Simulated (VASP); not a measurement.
Given:

```
CELL_PARAMETERS angstrom
     -3.30839     3.30839     2.65415
      3.30839    -3.30839     2.65415
      3.30839     3.30839    -2.65415
ATOMIC_POSITIONS crystal
  Zr 0.15790 0.65790 0.81580
  Zr 0.84210 0.34210 0.18420
  Zr 0.65790 0.84210 0.50000
  Zr 0.34210 0.15790 0.50000
  Si 0.75000 0.75000 0.00000
  Si 0.25000 0.25000 0.00000
```

These are r2SCAN meta-GGA, VASP's PBE PAW potentials (set 64) (plane waves; VASP 6.6.1) values and carry that method's errors. Settings: 400 eV cut-off, 7×7×7 Γ-centred mesh, first-order Methfessel-Paxton smearing of 0.10 eV, potentials Zr_sv Si.

Question: What does the run give for the energy per atom (σ→0), band gap (on the k-mesh) with the smallest direct gap where there is one?

Answer: 
```yaml
band gap (on the k-mesh): none (metal, semimetal or under 0.01 eV)
energy per atom (σ→0): -18.925 eV/atom
```

The structure comes from a computed database's Zr2Si entry (I4/mcm); how it stands against other phases isn't given here. It was relaxed first. The start is the result of an earlier pass.
